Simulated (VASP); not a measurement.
Input:

```
CELL_PARAMETERS angstrom
      0.00000     2.96052     3.04933
      3.04933     0.00000     3.04933
      3.04933     2.96052     0.00000
ATOMIC_POSITIONS crystal
  Cd 0.00000 0.00000 0.00000
  S  0.25000 0.25000 0.25000
```

All values below come from PBE GGA, VASP's PBE PAW potentials (set 64) (plane waves; VASP). Settings: 480 eV cut-off, 8×8×8 Γ-centred mesh, Gaussian smearing of 0.050 eV, potentials Cd S.

**Question.** Give the stress tensor in GPa (positive for a compressed cell).

**Answer.** 
```
-2.67   0.00   0.00
 0.00  -2.05   0.00
 0.00   0.00  -2.67
```
The pressure is its mean diagonal, -2.46 GPa.

The compound is CdS in the zinc blende structure, a metastable form; wurtzite is the usual one. This cell was strained or had an atom moved on purpose.
